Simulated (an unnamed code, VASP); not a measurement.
## Cross-check of Mo2CSO (Mo2COS MXene monolayer) between VASP and the unnamed code

Aim: how closely do two programs agree when they are given the same cell, functional and k mesh? The cell is taken from a series of runs on this material, whose earlier steps may have relaxed, scaled, displaced or heated it; both programs get it as it stands.

Program: the unnamed code. Level of theory: plane waves, with VASP 6.6.1 beside it; RPBE with D3(BJ) and PBE, spin-orbit coupling. Results are calculated unless marked as measured.

## (1) The structure

The cell holds 5 atoms: 1 S, 2 Mo, 1 C and 1 O. Cell: a = 3.025 Å, b = 3.025 Å, c = 23.028 Å, α = 90.0°, β = 90.0°, γ = 120.0°. Vacuum lies along c.

Structure file:

```xyz
5
Lattice="3.0246 0.0000 0.0000 -1.5123 2.6193 0.0000 0.0000 0.0000 23.0283" Properties=species:S:1:pos:R:3
S     0.0000    1.7462    9.0000
Mo    1.5123    0.8731   10.6738
Mo    0.0000    1.7462   12.8664
C     3.0246    0.0000   11.7770
O     1.5123    0.8731   14.0283
```

## (2) VASP: single point, RPBE with D3(BJ)

With cell and atoms fixed, the geometry can't cause a difference; cores, projectors, grids and the points listed under the comparison can.

Lines of VASP's logs that name or quote its potential files are left out.

Contents of INCAR:

```
SYSTEM = Mo2CSO
PREC = Accurate
ENCUT = 520
EDIFF = 1E-06
NELM = 120
ISMEAR = -1
SIGMA = 0.02585
LREAL = .FALSE.
ALGO = Normal
GGA = RP
IVDW = 12
NBANDS = 28
LASPH = .TRUE.
LORBIT = 11
LWAVE = .FALSE.
LCHARG = .FALSE.
ISIF = 2
LDIPOL = .TRUE.
IDIPOL = 3
DIPOL = 0.5 0.5 0.507
LVHAR = .TRUE.
GGA_COMPAT = .FALSE.
NELMDL = -8
KPAR = 2
```

Contents of POSCAR:

```
Mo2CSO
1.0
    3.0245511306      0.0000000000      0.0000000000
   -1.5122755653      2.6193381141      0.0000000000
    0.0000000000      0.0000000000     23.0283228773
S Mo C O
1 2 1 1
Direct
    0.3333333333      0.6666666667      0.3908230768
    0.6666666666      0.3333333334      0.4635066887
    0.3333333333      0.6666666667      0.5587225302
    1.0000000000      0.0000000000      0.5114132890
    0.6666666666      0.3333333334      0.6091769232
```

Contents of KPOINTS:

```
Automatic mesh
0
Gamma
18 18 1
0 0 0
```

The projector-augmented-wave data sets are S, Mo_sv, C and O (PBE family, release 64).

Started as:

```bash
mpirun -np 2 vasp_std
```

Numbers of over 12 decimals in the logs are rounded to 6 here.

Output:

```text
[banner, memory and clock lines left out]
running    2 mpi-ranks, on    1 nodes
 distrk:  each k-point on    1 cores,    2 groups
 distr:  one band on    1 cores,    1 groups

 POSCAR found type information on POSCAR S MoC O
 POSCAR found :  4 types and       5 ions
|                                                                             |
|               ----> ADVICE to this user running VASP <----                  |
|                                                                             |
|     You enforced a specific xc type in the INCAR file but a different       |
|     [... a line on the potential file left out ...]
|     I HOPE YOU KNOW WHAT YOU ARE DOING!                                     |
|                                                                             |

 LDA part: xc-table for (Slater+PW92), standard interpolation
 POSCAR, INCAR and KPOINTS ok, starting setup
 FFT: planning ... GRIDC
 FFT: planning ... GRID_SOFT
 FFT: planning ... GRID
 WAVECAR not read
 entering main loop
       N       E                     dE             d eps       ncg     rms          rms(c)
DAV:   1     0.409333921484E+03    0.40933E+03   -0.25534E+04  2592   0.136E+03
DAV:   2    -0.215545467524E+02   -0.43089E+03   -0.42340E+03  2628   0.369E+02
DAV:   3    -0.471392393742E+02   -0.25585E+02   -0.24825E+02  2424   0.851E+01
DAV:   4    -0.479450142289E+02   -0.80577E+00   -0.79276E+00  2680   0.143E+01
DAV:   5    -0.479634654108E+02   -0.18451E-01   -0.18407E-01  2552   0.199E+00
DAV:   6    -0.479641040122E+02   -0.63860E-03   -0.63847E-03  2732   0.360E-01
DAV:   7    -0.479641308316E+02   -0.26819E-04   -0.26818E-04  2532   0.664E-02
DAV:   8    -0.479641321743E+02   -0.13427E-05   -0.13427E-05  2400   0.147E-02    0.514E+01
DAV:   9    -0.411822363722E+02    0.67819E+01   -0.45988E+01  2136   0.433E+01    0.130E+01
DAV:  10    -0.414725856184E+02   -0.29035E+00   -0.16256E+01  2316   0.238E+01    0.118E+01
DAV:  11    -0.416990489503E+02   -0.22646E+00   -0.11889E+01  2452   0.210E+01    0.814E+00
DAV:  12    -0.405227114792E+02    0.11763E+01   -0.78675E+00  2432   0.152E+01    0.277E+00
DAV:  13    -0.404681246403E+02    0.54587E-01   -0.65613E-01  2428   0.516E+00    0.112E+00
DAV:  14    -0.404553041877E+02    0.12820E-01   -0.59025E-02  2384   0.157E+00    0.733E-01
[...]
DAV:  21    -0.404513976687E+02   -0.16394E-03   -0.99808E-05  2084   0.436E-02    0.168E-02
DAV:  22    -0.404514495328E+02   -0.51864E-04   -0.93835E-06  2300   0.161E-02    0.106E-02
DAV:  23    -0.404515067054E+02   -0.57173E-04   -0.62208E-06  2032   0.112E-02    0.519E-03
DAV:  24    -0.404515404822E+02   -0.33777E-04   -0.19090E-06  1832   0.627E-03    0.171E-03
DAV:  25    -0.404515528765E+02   -0.12394E-04   -0.52011E-07  1476   0.429E-03    0.172E-03
DAV:  26    -0.404515576192E+02   -0.47428E-05   -0.13330E-07  1308   0.235E-03    0.956E-04
DAV:  27    -0.404515626117E+02   -0.49924E-05   -0.24256E-07  1392   0.184E-03    0.708E-04
DAV:  28    -0.404515632764E+02   -0.66474E-06   -0.39367E-08  1232   0.934E-04
   1 F= -.50005157E+02 E0= -.50002233E+02  d E =-.584814E-02
```

From OUTCAR (step 2):

```text
ion  position               nearest neighbor table
   1  0.333  0.667  0.391-   2 2.42   2 2.42   2 2.42
   2  0.667  0.333  0.464-   4 2.07   4 2.07   4 2.07   1 2.42   1 2.42   1 2.42   3 2.80   3 2.80
                             3 2.80
   3  0.333  0.667  0.559-   4 2.06   4 2.06   4 2.06   5 2.10   5 2.10   5 2.10   2 2.80   2 2.80
                             2 2.80
   4  0.000  0.000  0.511-   3 2.06   3 2.06   3 2.06   2 2.07   2 2.07   2 2.07
   5  0.667  0.333  0.609-   3 2.10   3 2.10   3 2.10

  LATTYP: Found a hexagonal cell.
 ALAT       =     3.0245511306
 C/A-ratio  =     7.6137985053

 Subroutine GETGRP returns: Found  6 space group operations
 (whereof  6 operations were pure point group operations)

The static configuration has the point symmetry C_3v.

 Found     37 irreducible k-points:

   k-points           NKPTS =     37   k-points in BZ     NKDIM =     37   number of bands    NBANDS=     28

   dimension x,y,z NGX =    24 NGY =   24 NGZ =  180
   dimension x,y,z NGXF=    48 NGYF=   48 NGZF=  360

   ENCUT  =  520.0 eV  38.22 Ry    6.18 a.u.   5.62  5.62 42.82*2*pi/ulx,y,z

   NELECT =      44.0000    total number of electrons

 k-points in reciprocal lattice and weights: Automatic mesh
   0.00000000  0.00000000  0.00000000       0.003
   0.05555556 -0.00000000  0.00000000       0.019
   0.11111111 -0.00000000  0.00000000       0.019
   0.16666667  0.00000000  0.00000000       0.019
   0.22222222 -0.00000000  0.00000000       0.019
   0.27777778 -0.00000000  0.00000000       0.019
   0.33333333  0.00000000  0.00000000       0.019
   0.38888889 -0.00000000  0.00000000       0.019
   0.44444444 -0.00000000  0.00000000       0.019
[...]
0.33333333  0.27777778  0.00000000       0.037
   0.33333333  0.33333333  0.00000000       0.006

 dipolmoment           0.000000      0.000000      0.059609 electrons x Angstroem

 average (electrostatic) potential at core
       1 -92.5822       2 -83.2087       3 -83.7377       4 -56.4376       5 -76.5337

 E-fermi :  -0.3484

 k-point     1 :       0.0000    0.0000    0.0000
  band No.  band energies     occupation
    ...
     19      -2.9279      2.00000
     20      -2.9279      2.00000
     21      -1.6534      2.00000
     22      -1.1796      2.00000
     23      -1.1796      2.00000
     24      -0.1180      0.00027
     25      -0.1180      0.00027
     26       1.3173      0.00000
     27       1.7387      0.00000
     28       1.7387      0.00000

 k-point     2 :       0.0556   -0.0000    0.0000
  band No.  band energies     occupation
    ...
     19      -3.0310      2.00000
     20      -2.9951      2.00000
     21      -1.8662      2.00000
     22      -1.1235      2.00000
     23      -1.0104      2.00000
     24      -0.0842      0.00007
     25      -0.0508      0.00002
     26       1.4329      0.00000
     27       1.6323      0.00000
     28       1.7408      0.00000

 k-point     3 :       0.1111   -0.0000    0.0000
  band No.  band energies     occupation
    ...
     19      -3.0889      2.00000
     20      -3.0836      2.00000
     21      -2.2047      2.00000
     22      -1.0670      2.00000
     23      -0.7910      2.00000
     24       0.0042      0.00000
     25       0.1929      0.00000
     26       1.3044      0.00000
     27       1.7355      0.00000
     28       1.8698      0.00000

 Edisp (eV)   -9.55359

  Total       0.15417     0.15417     0.07185     0.00000     0.00000     0.00000
  in kB       1.35395     1.35395     0.63096     0.00000     0.00000     0.00000
  external pressure =        1.11 kB  Pullay stress =        0.00 kB

  energy-cutoff  :      520.00
  volume of cell :      182.44
      direct lattice vectors                 reciprocal lattice vectors
     3.024551131  0.000000000  0.000000000     0.330627573  0.190887918  0.000000000
    -1.512275565  2.619338114  0.000000000     0.000000000  0.381775837  0.000000000
     0.000000000  0.000000000 23.028322877     0.000000000  0.000000000  0.043424786

 POSITION                                       TOTAL-FORCE (eV/Angst)
 -----------------------------------------------------------------------------------
     -0.00000      1.74623      9.00000        -0.000000      0.000000      0.008835
      1.51228      0.87311     10.67378         0.000000     -0.000000     -0.085920
     -0.00000      1.74623     12.86644         0.000000      0.000000      0.013517
      0.00000      0.00000     11.77699        -0.000000     -0.000000      0.045452
      1.51228      0.87311     14.02832        -0.000000      0.000000      0.018115
 -----------------------------------------------------------------------------------
    total drift:                                0.000001     -0.000001     -0.000856

  FREE ENERGIE OF THE ION-ELECTRON SYSTEM (eV)
  ---------------------------------------------------
  free  energy   TOTEN  =       -50.0051571418 eV

  energy  without entropy=      -49.9993090006  energy(sigma->0) =      -50.00223307

 vacuum level on the upper side and lower side of the slab         5.923         4.561

 total charge
# of ion       s       p       d       tot
------------------------------------------
    1        1.375   2.362   0.000   3.738
    2        2.326   6.295   4.129  12.750
    3        2.314   6.293   3.938  12.546
    4        0.913   1.649   0.000   2.562
    5        1.583   3.398   0.000   4.982
--------------------------------------------------
tot          8.512  19.998   8.067  36.576

[... 3 further parts left out ...]
```

## (3) the unnamed code: single point, RPBE with D3(BJ)

The unnamed code runs on its default PAW (the set named soft_2) files.

The same cell, functional, mesh and smearing now go to the unnamed code, which takes its cutoff from its data sets.

Contents of input.yaml:

```yaml
crystal:
  lattice:
    - [3.0245511306, 0.0, 0.0]
    - [-1.5122755653, 2.6193381141, 0.0]
    - [0.0, 0.0, 23.0283228773]
  atoms:
    - { symbol: S, position: [0.3333333333, 0.6666666667, 0.3908230768] }
    - { symbol: Mo, position: [0.6666666667, 0.3333333333, 0.4635066887] }
    - { symbol: C, position: [0.0, 0.0, 0.511413289] }
    - { symbol: Mo, position: [0.3333333333, 0.6666666667, 0.5587225302] }
    - { symbol: O, position: [0.6666666667, 0.3333333333, 0.6091769232] }
kpoints:
  mp_grid: { grid: [18, 18, 1] }
  band_path:
    path: [[0, 0, 0], [0.5, 0, 0], [0.33333333, 0.33333333, 0], [0, 0, 0]]
    npoints: 16
hamiltonian:
  xc: rpbe
  dispersion: d3bj
scf:
  occupations: { method: fermi_dirac, width: 0.02585 }
  convergence: { dr2_threshold: 1.0e-10 }
efield:
  axis: 3
  dipole_correction: true
  ramp_position: 0.97
  ramp_width: 0.06
  amplitude: 0
output:
  dos: { projected: true, e_range: [-6, 5] }
  bader: true
  write_potential: true
  write_density: true
  volumetric_format: npy
  elf: true
```

Started as:

```bash
dft run input.yaml --threads 2 --pin off --max-ram 3072MiB --backend cpu --events-out ev --progress --plain --runs-dir out
```

Output:

```text
Engine: dft, aarch64-unknown-linux-gnu
Pseudopotentials: kind: paw
Pseudopotential: S, paw, valence charge 6, recommended cutoff 420 eV (normal), S.paw
Pseudopotential: Mo, paw, valence charge 14, recommended cutoff 420 eV (normal), Mo.paw
Pseudopotential: C, paw, valence charge 4, recommended cutoff 420 eV (normal), C.paw
Pseudopotential: O, paw, valence charge 6, recommended cutoff 420 eV (normal), O.paw
Functional definition: RPBE
  parameter kappa = 0.804
  parameter beta = 0.066725
  exchange = rpbe_x(kappa = kappa, mu = beta*pi^2/3)
  correlation = pbe_c(beta = beta)
Crystal: 5 atoms, lattice volume = 182.438 Å³
Basis set: ecut = 420 eV, 3509 PW (Γ)
Bands: 27, of which v1, the nominal top of the filled ones, is band 22 counted from 1 (21 counted from 0)
Symmetry: 6 space group operations
Space group: P3m1 (ITA 156), of the structure as read, at distance tolerance 5.7e-5 Å
k-points: 37 of 324 (time reversal used)
Non-local potential: S, projectors of the file, l = 0: 2, l = 1: 2, l = 2: 2
Non-local potential: Mo, projectors of the file, l = 0: 3, l = 1: 2, l = 2: 2, l = 3: 1
Non-local potential: C, projectors of the file, l = 0: 2, l = 1: 2, l = 2: 1
Non-local potential: O, projectors of the file, l = 0: 2, l = 1: 2, l = 2: 1
PAW form: soft (Blöchl's): semilocal exchange-correlation on the pseudo side does not see the compensation charge
PAW frozen core: S, regenerated for the run's functional, and the local potential with it (the file was generated under x = pbe(κ = 0.804, μ = 0.219515), c = pbe(β = 0.066725))
PAW frozen core: Mo, regenerated for the run's functional, and the local potential with it (the file was generated under x = pbe(κ = 0.804, μ = 0.219515), c = pbe(β = 0.066725))
PAW frozen core: C, regenerated for the run's functional, and the local potential with it (the file was generated under x = pbe(κ = 0.804, μ = 0.219515), c = pbe(β = 0.066725))
PAW frozen core: O, regenerated for the run's functional, and the local potential with it (the file was generated under x = pbe(κ = 0.804, μ = 0.219515), c = pbe(β = 0.066725))
PAW one-centre angular grid: S, 110 points (default); XC on 64 Gauss nodes
PAW one-centre angular grid: Mo, 590 points (default); XC on 64 Gauss nodes
PAW one-centre angular grid: C, 110 points (default); XC on 64 Gauss nodes
PAW one-centre angular grid: O, 110 points (default); XC on 64 Gauss nodes
Initial density: superposition of atomic densities (neutral atoms: chi_scale 0, normalization atom), corrected by the library's trained network
Initial wavefunctions: pseudopotential atomic-orbital guess
Functional: x = rpbe, c = pbe(β = 0.066725)
SCF iter   1: F=—  HF=-11662.619100 eV  |F-HF|=—  |Δ(HF+E_count)|=         —  Δρ=7.56e-3  dr2=5.89e-1  ethr=1.77e-3  p=-0.059 e·Å  D=-5.81e-2 V/Å  ΔV_dip=1.34 eV  dr2_dipole=1.20e-1  V_vac-E_F(+/−)=6.22/4.89 eV  ⟨swp⟩=11.7  Hψ=6676  notcnv=0
efield: sawtooth ramp at fractional position 0.9700 (set: `efield.ramp_position`, or a place that a band, a saddle search or an elastic batch's reference lends), width 0.0600; the density the first Hamiltonian is built on has a dipole p = -0.059 e·Å; the dipole correction subtracts the counter field D = -5.81e-2 V/Å, which shifts the + side's vacuum level by +1.34 eV against the − side's; the planar-averaged density in the ramp window peaks in size at 6.8e-6 e/Å³
preconditioner: auto → LDOS  [metal: Δε(μ)=0.039 eV  Ē_g=8.283 eV  σ=0.026 eV  W_gap=0.33  n_scr=14 (ndim 8)  ℏωp=14.5 eV  f_vac=0.652  D(μ)=2.11/eV (n_scr^D=10)  β→1.0]
SCF iter   2: F=—  HF=-11662.591171 eV  |F-HF|=—  |Δ(HF+E_count)|=   2.79e-2  Δρ=3.79e-3  dr2=1.44e-1  ethr=1.34e-3  p=-0.051 e·Å  D=-5.06e-2 V/Å  ΔV_dip=1.16 eV  dr2_dipole=3.39e-2  V_vac-E_F(+/−)=6.13/4.97 eV  ⟨swp⟩=2.1  Hψ=1469  notcnv=0  defer=3
SCF iter   3: F=—  HF=-11662.583315 eV  |F-HF|=—  |Δ(HF+E_count)|=   7.86e-3  Δρ=4.58e-4  dr2=2.78e-4  ethr=3.28e-4  p=-0.056 e·Å  D=-5.58e-2 V/Å  ΔV_dip=1.29 eV  dr2_dipole=3.39e-5  V_vac-E_F(+/−)=6.23/4.94 eV  ⟨swp⟩=2.1  Hψ=1209  notcnv=0  defer=3
SCF iter   4: F=—  HF=-11662.583910 eV  |F-HF|=—  |Δ(HF+E_count)|=   5.95e-4  Δρ=3.27e-4  dr2=2.49e-4  ethr=6.33e-7  p=-0.058 e·Å  D=-5.75e-2 V/Å  ΔV_dip=1.32 eV  dr2_dipole=3.02e-5  V_vac-E_F(+/−)=6.26/4.93 eV  ⟨swp⟩=3.0  Hψ=2345  notcnv=0  defer=3
SCF iter   5: F=—  HF=-11662.583875 eV  |F-HF|=—  |Δ(HF+E_count)|=   3.53e-5  Δρ=6.15e-5  dr2=2.09e-5  ethr=5.66e-7  p=-0.057 e·Å  D=-5.70e-2 V/Å  ΔV_dip=1.31 eV  dr2_dipole=4.48e-6  V_vac-E_F(+/−)=6.25/4.93 eV  ⟨swp⟩=2.0  Hψ=1551  notcnv=0  defer=3
SCF iter   6: F=—  HF=-11662.583877 eV  |F-HF|=—  |Δ(HF+E_count)|=   2.21e-6  Δρ=1.61e-5  dr2=9.04e-7  ethr=4.75e-8  p=-0.057 e·Å  D=-5.69e-2 V/Å  ΔV_dip=1.31 eV  dr2_dipole=1.29e-7  V_vac-E_F(+/−)=6.25/4.94 eV  ⟨swp⟩=3.0  Hψ=2073  notcnv=0  defer=3
SCF iter   7: F=—  HF=-11662.583935 eV  |F-HF|=—  |Δ(HF+E_count)|=   5.82e-5  Δρ=4.61e-6  dr2=9.79e-8  ethr=2.06e-9  p=-0.057 e·Å  D=-5.69e-2 V/Å  ΔV_dip=1.31 eV  dr2_dipole=1.05e-8  V_vac-E_F(+/−)=6.25/4.94 eV  ⟨swp⟩=2.3  Hψ=1870  notcnv=0  defer=3
SCF iter   8: F=—  HF=-11662.583935 eV  |F-HF|=—  |Δ(HF+E_count)|=   5.07e-8  Δρ=1.88e-6  dr2=5.72e-9  ethr=2.22e-10  p=-0.057 e·Å  D=-5.69e-2 V/Å  ΔV_dip=1.31 eV  dr2_dipole=5.49e-11  V_vac-E_F(+/−)=6.25/4.94 eV  ⟨swp⟩=3.3  Hψ=2061  notcnv=0  defer=3
SCF iter   9: F=—  HF=-11662.583935 eV  |F-HF|=—  |Δ(HF+E_count)|=   2.95e-9  Δρ=5.48e-7  dr2=1.20e-9  ethr=1.30e-11  p=-0.057 e·Å  D=-5.69e-2 V/Å  ΔV_dip=1.31 eV  dr2_dipole=1.35e-10  V_vac-E_F(+/−)=6.25/4.94 eV  ⟨swp⟩=2.5  Hψ=2015  notcnv=0  defer=3
SCF iter  10: F=-11662.583935 eV  HF=-11662.583935 eV  |F-HF|=2.36e-11  |Δ(HF+E_count)|=  5.73e-10  Δρ=1.24e-7  dr2=4.01e-11  ethr=1.00e-12  p=-0.057 e·Å  D=-5.69e-2 V/Å  ΔV_dip=1.31 eV  dr2_dipole=2.82e-12  V_vac-E_F(+/−)=6.25/4.94 eV  ⟨swp⟩=3.4  Hψ=3851  notcnv=0
SCF 1 converged in 10 iterations: F = -11662.583935 eV  dr2 = 4.01e-11
  greatest PAW one-centre occupation: 0.998 electrons in one spin orbital (limit 2), on the Mo atom at site 1 (counted from 0), in its partial waves of l = 0
NSCF: frozen V_eff on 49 k-points
efield: sawtooth ramp at fractional position 0.9700 (kept from the solve that this one continues, or follows in the run), width 0.0600; the density the first Hamiltonian is built on has a dipole p = -0.057 e·Å; the dipole correction subtracts the counter field D = -5.69e-2 V/Å, which shifts the + side's vacuum level by +1.31 eV against the − side's; the planar-averaged density in the ramp window peaks in size at 3.8e-6 e/Å³
WARN: The output density's exchange-correlation potential varies sharply where the density is thin. Do not read a vacuum level from v_tot or v_xc, or from such a field of the output density. On a cell that repeats whose density bears no net charge and no dipole along the vacuum's axis use v_es (v_loc + v_h of the components); under efield.dipole_correction with no amplitude use v_es + v_field, which holds any externa [...]
SCF converged after 10 iterations
Free energy (F): -11662.583935 eV
Harris-Foulkes:  -11662.583935 eV  (|F-HF|=2.36e-11)
Internal energy: -11662.578057 eV  (E = F + TS)
E sigma→0 (E₀):  -11662.580996 eV
Entropy (-TS):   -0.005878 eV (-1.176 meV/atom)
Fermi energy:    1.493002 eV
Dipole field:    D = -0.056865 V/Å  (p = -0.057332 e·Å, saw-weighted, corrected)
Work function:   Φ+ = 6.2462 eV   Φ− = 4.9367 eV
Levels:          The Fermi level and band energies are counted from a zero that moves with the ramp; work functions are not
--- Per-component energies (eV) ---
  E_band       = -812.460111
  E_kinetic    = 1266.049021
  E_local      = -50262.554372  (includes V_loc(G=0)·N_el)
  E_nonlocal   = 384.075370
  E_hartree    = 24418.195427
  E_xc         = -591.869002
  E_vxc        = -705.965496  (∫ρ·V_xc dr)
  E_paw        = -7278.436765  (= ΣΔE_a)
  E_vpaw       = -330.928621  (= ΣTr[D̂ρ^β])
  E_aug_tail   = 0.002451  (compensation charges beyond the density's cutoff)
  E_efield     = 0.001630  (sawtooth field / dipole correction)
  E_vefield    = 0.470570  (∫n·V_field dr)
  E_ewald      = 20411.766299
  E_disp       = -9.553665  (pairwise vdW)
  E_core_change = -0.254449  (= ΣΔE_core)
  E_smearing   = -0.005878  (= −TS)
  E_closure    = -0.000000  (closes the sum)
  Σ components = -11662.583935   (vs F -11662.583935, Δ=0.00e0)
--- Band table (eV; the first three rows and the last of 37) ---
  k-point 0: bands = [... 18 lower, -1.0820, -1.0820, 0.1891, 0.6624, 0.6624, 1.7197, 1.7197, 3.1587, ... 1 higher]
  k-point 1: bands = [... 18 lower, -1.1855, -1.1498, -0.0235, 0.7188, 0.8325, 1.7535, 1.7870, 3.2742, ... 1 higher]
  k-point 2: bands = [... 18 lower, -1.2449, -1.2373, -0.3609, 0.7755, 1.0527, 1.8419, 2.0309, 3.1463, ... 1 higher]
  k-point 36: bands = [... 18 lower, -2.8598, -2.6496, 0.7447, 0.8458, 1.3606, 2.5827, 3.1751, 3.2119, ... 1 higher]
--- Bader charges: 5 sites ---
  site symbol  charge [e]  shift [e]
     0      S     -0.6287     0.0007
     1     Mo      1.3802     0.0007
     2      C     -1.5382     0.0004
     3     Mo      1.8109     0.0006
     4      O     -1.0242     0.0003
  estimated error of the sums over rays = 6.8e-4 e
```

Elapsed: 68 s, on 2 threads of Arm Neoverse N1, shared host.

In the SCF lines HF is the Harris–Foulkes energy and dr2 the Hartree energy of the density residual, in eV; the loop may stop once dr2 is under the threshold and the program's other checks hold. Hψ counts applications of the Hamiltonian.

## (4) Comparison

Known differences besides the potentials themselves: the cutoff is 420 eV in the unnamed code and 520 eV in VASP; the unnamed code makes its cores anew for this functional, VASP keeps those of its PBE data sets. Total energies have different zeros and are not compared.

Both answers:

```csv
quantity,unnamed code,VASP,difference
"work function, lower of the two faces (eV)",4.94,4.91,+0.03
"work function, higher of the two faces (eV)",6.25,6.27,-0.03
```

Where the cell holds vacuum, a pressure given here is an average over it and none of the material.

(Part 1 of 2 ends here.)

[Lines on the potential files, build, host, timing and source positions are cut from VASP's logs without a mark.]

[Logs are printed without paths, hosts, clocks, repeated set-up lines and the standing remarks that a program may print on its own settings, such as how far it seeks lower states.]

[Hosts, paths, dates, database ids (printed as entryN), source tags and the programs' standing remarks are cut or masked in the printed files.]

[VASP runs that did not converge can be left out without a line of their own.]
